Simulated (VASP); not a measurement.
A convergence study with VASP on KF (rock salt): a few settings are varied, all else stays as given below, so the limit is that of these other settings. The cell's lengths are 1 % over those of the tabulated start and one atom is moved, so it is off equilibrium.

```
KF
1.0
    0.00000     2.70175     2.70175
    2.70175     0.00000     2.70175
    2.70175     2.70175     0.00000
K F
1 1
Direct
  0.00000   0.00000   0.00000
  0.48879   0.51122   0.51121
```

Calculation: PBE GGA, VASP's PBE PAW potentials (set 64) (plane waves; VASP 6.6.1). The last row used: ADDGRID = .TRUE., 600 eV cut-off, 9×9×9 Γ-centred mesh, Gaussian smearing of 0.050 eV, potentials K_sv F.

Gaps are read on the run's mesh, which can miss a band edge.

```tsv
setting	E (eV/atom)	pressure (GPa)	gap on the mesh (eV)	plane waves
ADDGRID = unset, ENCUT = 300, PREC = Low	-4.2413	-32.22	6.108	483
ADDGRID = unset, ENCUT = 300, PREC = Normal	-4.2399	-32.27	6.111	483
ADDGRID = .TRUE., ENCUT = 300, PREC = Normal	-4.2398	-32.27	6.111	483
ADDGRID = .TRUE., ENCUT = 300, PREC = Accurate	-4.2358	-32.22	6.111	483
ADDGRID = unset, ENCUT = 400, PREC = Low	-4.1583	-4.17	6.021	725
ADDGRID = unset, ENCUT = 400, PREC = Normal	-4.1564	-4.22	6.021	725
ADDGRID = .TRUE., ENCUT = 400, PREC = Normal	-4.1564	-4.22	6.021	725
ADDGRID = .TRUE., ENCUT = 400, PREC = Accurate	-4.1559	-4.25	6.021	725
ADDGRID = unset, ENCUT = 500, PREC = Low	-4.1502	0.30	5.995	1018
ADDGRID = unset, ENCUT = 500, PREC = Normal	-4.1480	0.24	5.995	1018
ADDGRID = .TRUE., ENCUT = 500, PREC = Normal	-4.1480	0.23	5.995	1018
ADDGRID = .TRUE., ENCUT = 500, PREC = Accurate	-4.1480	0.24	5.995	1018
ADDGRID = unset, ENCUT = 600, PREC = Low	-4.1511	0.37	5.996	1363
ADDGRID = unset, ENCUT = 600, PREC = Normal	-4.1489	0.32	5.997	1363
ADDGRID = .TRUE., ENCUT = 600, PREC = Normal	-4.1489	0.31	5.997	1363
ADDGRID = .TRUE., ENCUT = 600, PREC = Accurate	-4.1489	0.31	5.997	1363
```

Left out are rungs that failed or repeat a setting and relaxations that didn't move; long series are thinned to 24 rows.

The compound is KF in the rock salt structure. The cell was not relaxed at this level, it is distorted from the ideal structure.
